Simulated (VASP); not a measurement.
Level of theory: PBE GGA with spin-orbit coupling, VASP's PBE PAW potentials (set 64) (plane waves; VASP).

VASP ran on this input.

**INCAR**
```
ENCUT = 300
LORBIT = 11   # lm-projected
SIGMA = 0.1   # width (eV)
ISIF = 2   # forces and stress, cell fixed
LSORBIT = .True.
GGA = PE   # PBE
ALGO = Normal
LNONCOLLINEAR = .True.
MAGMOM = 9*0.0
LASPH = .True.
ISMEAR = -1
NELM = 100   # most electronic steps
LREAL = .False.   # projection in real space or not
SYSTEM = TiTe2
LWAVE = .False.
GGA_COMPAT = .False.
PREC = Accurate
LCHARG = .False.
EDIFF = 1E-6   # SCF stop (eV)
LMAXMIX = 4   # l cut-off of mixed one-centre charges
```

POSCAR:
```
TiTe2
1.0
  3.8788960000   0.0000000000   0.0000000000
 -1.9394480000   3.3592230000   0.0000000000
  0.0000000000   0.0000000000   6.8143210000
Ti Te
1 2
Cart
  0.0000000000   0.0000000000   0.0000000000
  1.9394499394   1.1197398803   5.1095823154
 -0.0000019394   2.2394831197   1.7047386846
```

### KPOINTS
```
Automatic mesh
0
Gamma
8 8 4
0 0 0
```

POTCAR, in this order: Ti_sv Te (PBE.64 set). Program: vasp_ncl.

Output

### OUTCAR
```
 ion  position               nearest neighbor table
   1  0.000  0.000  0.000-   2 2.81   3 2.81   2 2.81   3 2.81   2 2.81   3 2.81
   2  0.667  0.333  0.750-   1 2.81   1 2.81   1 2.81
   3  0.333  0.667  0.250-   1 2.81   1 2.81   1 2.81
  LATTYP: Found a hexagonal cell.
 ALAT       =     3.8788960000
 C/A-ratio  =     1.7567681629
 Subroutine PRICEL returns:
 Original cell was already a primitive cell.
 Subroutine GETGRP returns: Found 12 space group operations
The static configuration has the point symmetry D_3d.
The dynamic configuration has the point symmetry D_3d.
The overall configuration has the point symmetry D_3d.
 Subroutine INISYM returns: Found 12 space group operations
 Subroutine IBZKPT returns following result:
 Found     35 irreducible k-points:

 Following reciprocal coordinates:
            Coordinates               Weight
  0.000000  0.000000  0.000000      1.000000
  0.125000  0.000000  0.000000      6.000000
  0.250000  0.000000  0.000000      6.000000
  0.375000 -0.000000  0.000000      6.000000
  0.500000  0.000000  0.000000      3.000000
  0.125000  0.125000  0.000000      6.000000
  0.250000  0.125000  0.000000     12.000000
  0.375000  0.125000  0.000000     12.000000
  0.250000  0.250000  0.000000      6.000000
  0.375000  0.250000  0.000000      6.000000
  0.000000  0.000000  0.250000      2.000000
  0.125000  0.000000  0.250000      6.000000
  0.000000  0.125000  0.250000      6.000000
  0.250000  0.000000  0.250000      6.000000
  0.000000  0.250000  0.250000      6.000000
  0.375000 -0.000000  0.250000      6.000000
  0.000000  0.375000  0.250000      6.000000
  0.500000  0.000000  0.250000      6.000000
  0.125000  0.125000  0.250000     12.000000
  0.250000  0.125000  0.250000     12.000000
 -0.125000  0.375000  0.250000     12.000000
...
```

### OSZICAR
```
       N       E                     dE             d eps       ncg     rms          rms(c)
DAV:   1     0.169028332956E+03    0.16903E+03   -0.78606E+03  2496   0.950E+02
DAV:   2    -0.814165841243E-01   -0.16911E+03   -0.16206E+03  2688   0.297E+02
DAV:   3    -0.175709470752E+02   -0.17490E+02   -0.17118E+02  3504   0.927E+01
DAV:   4    -0.189437962627E+02   -0.13728E+01   -0.13691E+01  3208   0.208E+01
DAV:   5    -0.190397455380E+02   -0.95949E-01   -0.95943E-01  3120   0.412E+00    0.124E+01
DAV:   6    -0.193575946651E+02   -0.31785E+00   -0.25547E+01  3000   0.452E+01    0.176E+01
DAV:   7    -0.167855979031E+02    0.25720E+01   -0.22703E+01  3024   0.420E+01    0.719E+00
DAV:   8    -0.165489346684E+02    0.23666E+00   -0.12271E+00  2712   0.819E+00    0.385E+00
DAV:   9    -0.164659368426E+02    0.82998E-01   -0.11342E+00  2968   0.879E+00    0.214E+00
DAV:  10    -0.164352348948E+02    0.30702E-01   -0.70801E-02  3112   0.259E+00    0.127E+00
DAV:  11    -0.164290025055E+02    0.62324E-02   -0.63845E-02  2968   0.212E+00    0.596E-01
DAV:  12    -0.164274933692E+02    0.15091E-02   -0.68159E-03  3056   0.740E-01    0.590E-01
DAV:  13    -0.164276815267E+02   -0.18816E-03   -0.14442E-03  3168   0.284E-01    0.395E-01
DAV:  14    -0.164274684451E+02    0.21308E-03   -0.15993E-03  3128   0.358E-01    0.171E-01
DAV:  15    -0.164274283561E+02    0.40089E-04   -0.65535E-05  3272   0.661E-02    0.136E-01
DAV:  16    -0.164273948054E+02    0.33551E-04   -0.10554E-04  2928   0.837E-02    0.309E-02
DAV:  17    -0.164273948825E+02   -0.77118E-07   -0.68907E-06  2872   0.265E-02
   1 F= -.16427395E+02 E0= -.16402815E+02  d E =-.491602E-01  mag=     0.0000    -0.0000     0.0000
```

OUTCAR:
```
------------------------ aborting loop because EDIFF is reached ----------------------------------------
  FORCE on cell =-STRESS in cart. coord.  units (eV):
  Direction    XX          YY          ZZ          XY          YZ          ZX
  --------------------------------------------------------------------------------------
  Total       -1.4540258     -1.4540262     -0.7487695      0.0000000      0.0000000      0.0000000
  in kB      -26.2369366    -26.2369448    -13.5110528      0.0000000      0.0000000      0.0000000
  external PRESSURE =     -21.9949781 kB  Pullay stress =       0.0000000 kB
  volume of cell :       88.79
      direct lattice vectors                 reciprocal lattice vectors
     3.878896000  0.000000000  0.000000000     0.257805314  0.148843944  0.000000000
    -1.939448000  3.359223000  0.000000000     0.000000000  0.297687888  0.000000000
     0.000000000  0.000000000  6.814321000     0.000000000  0.000000000  0.146749764
 POSITION                                       TOTAL-FORCE (eV/Angst)
 -----------------------------------------------------------------------------------
      0.00000      0.00000      0.00000        -0.000000      0.000000      0.000000
      1.93945      1.11974      5.10958         0.000000      0.000000      0.144727
     -0.00000      2.23948      1.70474        -0.000000     -0.000000     -0.144727
 -----------------------------------------------------------------------------------
    total drift:                               -0.000000      0.000000      0.000000
  FREE ENERGIE OF THE ION-ELECTRON SYSTEM (eV)
  ---------------------------------------------------
  free  energy   TOTEN  =       -16.4273948825 eV

  energy  without entropy=      -16.3782346683  energy(sigma->0) =      -16.40281478

 total charge

# of ion       s       p       d       tot
------------------------------------------
    1        2.159   6.107   1.822  10.087
    2        1.381   1.986   0.031   3.398
    3        1.381   1.986   0.031   3.398
--------------------------------------------------
tot          4.922  10.079   1.883  16.884

 magnetization (x)

# of ion       s       p       d       tot
------------------------------------------
    1        0.000   0.000   0.000   0.000
    2        0.000  -0.000   0.000  -0.000
    3        0.000  -0.000   0.000  -0.000
--------------------------------------------------
tot          0.000  -0.000   0.000  -0.000

 magnetization (y)

# of ion       s       p       d       tot
------------------------------------------
    1        0.000   0.000   0.000   0.000
    2        0.000   0.000   0.000   0.000
    3        0.000   0.000   0.000   0.000
--------------------------------------------------
tot          0.000   0.000   0.000   0.000

 magnetization (z)

# of ion       s       p       d       tot
------------------------------------------
    1        0.000   0.000   0.000   0.000
    2        0.000   0.000   0.000   0.000
    3        0.000   0.000   0.000   0.000
--------------------------------------------------
tot          0.000   0.000   0.000   0.000

 Ion:    1  E_soc:     -0.0145296

 Ion:    2  E_soc:     -0.2158754

 Ion:    3  E_soc:     -0.2158754
```
(Selected blocks of OUTCAR.)

At this cut-off the stress carries a Pulay error, which pulls relaxed volumes low.

The structure comes from a computed database's TiTe2 entry with its cell scaled, here stretched in the plane, so the stress is not that of the equilibrium cell; how it stands against other phases isn't given here. The cell was not relaxed at this level. The run is one of a series of settings (GGA_COMPAT = .FALSE., LNONCOLLINEAR = .TRUE., LSORBIT = .TRUE., MAGMOM = 0.0 0.0 0.0 0.0 0.0 0.0 0.0 0.0 0.0, program vasp_ncl against the base run), some of them coarse on purpose.
